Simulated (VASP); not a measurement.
Computed with PBE GGA, VASP's PBE PAW potentials (set 64) (plane waves; VASP).

VASP input:

POSCAR:
```
Y
1
    1.8283887459    -3.1668624816    -0.0000000000
    1.8283887459     3.1668624816    -0.0000000000
    0.0000000000    -0.0000000000     5.6438095468
Y
2
Direct
  0.3649099948   0.6350900052   0.2500000000
  0.6666670000   0.3333330000   0.7500000000
```

KPOINTS:
```
Automatic mesh
0
Gamma
10 10 6
0 0 0
```

### INCAR
```
LASPH  =  .TRUE.   ! aspherical one-centre terms
PREC  =  Accurate
LREAL  =  .FALSE.   ! projection in real space or not
LWAVE  =  .FALSE.
NELM  =  100   ! most electronic steps
SYSTEM  =  Y
EDIFF  =  1E-7
ISIF  =  2
GGA  =  PE   ! PBE
ISMEAR  =  1   ! Methfessel-Paxton
ALGO  =  Normal
SIGMA  =  0.1   ! width (eV)
LMAXMIX  =  4
LCHARG  =  .FALSE.
ENCUT  =  480   ! plane-wave cut-off (eV)
```

POTCAR, in this order: Y_sv (PBE.64 set). Program: vasp_std.

Output

File OUTCAR:
```
 ion  position               nearest neighbor table
   1  0.365  0.635  0.250-   2 3.41   2 3.41   2 3.59   2 3.59   2 3.59   2 3.59
   2  0.667  0.333  0.750-   1 3.41   1 3.41   1 3.59   1 3.59   1 3.59   1 3.59
  LATTYP: Found a hexagonal cell.
 ALAT       =     3.6567777323
 C/A-ratio  =     1.5433832625
 Subroutine PRICEL returns:
 Original cell was already a primitive cell.
 Subroutine GETGRP returns: Found  8 space group operations
The static configuration has the point symmetry C_1h.
 The point group associated with its full space group is D_2h.
The dynamic configuration has the point symmetry C_1h.
 Subroutine INISYM returns: Found  8 space group operations
 Subroutine IBZKPT returns following result:
 Found    124 irreducible k-points:

 Following reciprocal coordinates:
            Coordinates               Weight
  0.000000  0.000000  0.000000      1.000000
  0.100000 -0.000000  0.000000      4.000000
 -0.100000  0.100000  0.000000      2.000000
  0.200000 -0.000000  0.000000      4.000000
 -0.200000  0.200000  0.000000      2.000000
  0.300000 -0.000000  0.000000      4.000000
 -0.300000  0.300000  0.000000      2.000000
  0.400000  0.000000  0.000000      4.000000
 -0.400000  0.400000  0.000000      2.000000
  0.500000 -0.000000  0.000000      2.000000
  0.500000  0.500000  0.000000      1.000000
  0.100000  0.100000  0.000000      2.000000
 -0.100000  0.200000  0.000000      4.000000
  0.200000  0.100000  0.000000      4.000000
 -0.100000  0.300000  0.000000      4.000000
 -0.300000  0.200000  0.000000      4.000000
  0.300000  0.100000  0.000000      4.000000
 -0.100000  0.400000  0.000000      4.000000
 -0.400000  0.300000  0.000000      4.000000
  0.400000  0.100000  0.000000      4.000000
 -0.100000  0.500000  0.000000      4.000000
  0.500000  0.400000  0.000000      4.000000
...
```

File OSZICAR:
```
       N       E                     dE             d eps       ncg     rms          rms(c)
DAV:   1     0.848829405872E+02    0.84883E+02   -0.11233E+04  3728   0.132E+03
DAV:   2    -0.576637685656E+01   -0.90649E+02   -0.89780E+02  4624   0.279E+02
DAV:   3    -0.130801931216E+02   -0.73138E+01   -0.72192E+01  7057   0.469E+01
DAV:   4    -0.132282049779E+02   -0.14801E+00   -0.14788E+00  4177   0.766E+00
DAV:   5    -0.132326862905E+02   -0.44813E-02   -0.44806E-02  5433   0.962E-01    0.328E+01
DAV:   6    -0.129051032990E+02    0.32758E+00   -0.43826E-01  3727   0.476E+00    0.204E+01
DAV:   7    -0.128516511379E+02    0.53452E-01   -0.85787E-01  4662   0.613E+00    0.187E+00
DAV:   8    -0.128418252480E+02    0.98259E-02   -0.17810E-01  4469   0.274E+00    0.139E+00
DAV:   9    -0.128406654829E+02    0.11598E-02   -0.44096E-03  5451   0.468E-01    0.425E-01
DAV:  10    -0.128408814722E+02   -0.21599E-03   -0.23540E-03  3811   0.511E-01    0.449E-01
DAV:  11    -0.128407734814E+02    0.10799E-03   -0.21810E-04  4013   0.155E-01    0.398E-02
DAV:  12    -0.128407691164E+02    0.43650E-05   -0.32118E-05  4226   0.560E-02    0.220E-02
DAV:  13    -0.128407708709E+02   -0.17545E-05   -0.61995E-06  4028   0.255E-02    0.993E-04
DAV:  14    -0.128407709426E+02   -0.71664E-07   -0.16416E-07  3979   0.261E-03
   1 F= -.12840771E+02 E0= -.12840997E+02  d E =0.678741E-03
```

**OUTCAR**
```
------------------------ aborting loop because EDIFF is reached ----------------------------------------
  FORCE on cell =-STRESS in cart. coord.  units (eV):
  Direction    XX          YY          ZZ          XY          YZ          ZX
  --------------------------------------------------------------------------------------
  Total       -0.3630298      0.2662750      0.1597151      0.0000000      0.0000000      0.0000000
  in kB       -8.8992368      6.5274090      3.9152235      0.0000000      0.0000000      0.0000000
  external PRESSURE =       0.5144652 kB  Pullay stress =       0.0000000 kB
  volume of cell :       65.36
      direct lattice vectors                 reciprocal lattice vectors
     1.828388746 -3.166862482  0.000000000     0.273464820 -0.157884974  0.000000000
     1.828388746  3.166862482  0.000000000     0.273464820  0.157884974  0.000000000
     0.000000000  0.000000000  5.643809547     0.000000000  0.000000000  0.177185284
 POSITION                                       TOTAL-FORCE (eV/Angst)
 -----------------------------------------------------------------------------------
      1.82839      0.85562      1.41095         0.000000      0.312936      0.000000
      1.82839     -1.05562      4.23286         0.000000     -0.312936      0.000000
 -----------------------------------------------------------------------------------
    total drift:                               -0.000000     -0.000001      0.000000
  FREE ENERGIE OF THE ION-ELECTRON SYSTEM (eV)
  ---------------------------------------------------
  free  energy   TOTEN  =       -12.8407709426 eV

  energy  without entropy=      -12.8414496837  energy(sigma->0) =      -12.84099719
```
(Selected blocks of OUTCAR.)

The compound is Y in the hcp structure. This cell was strained or had an atom moved on purpose.
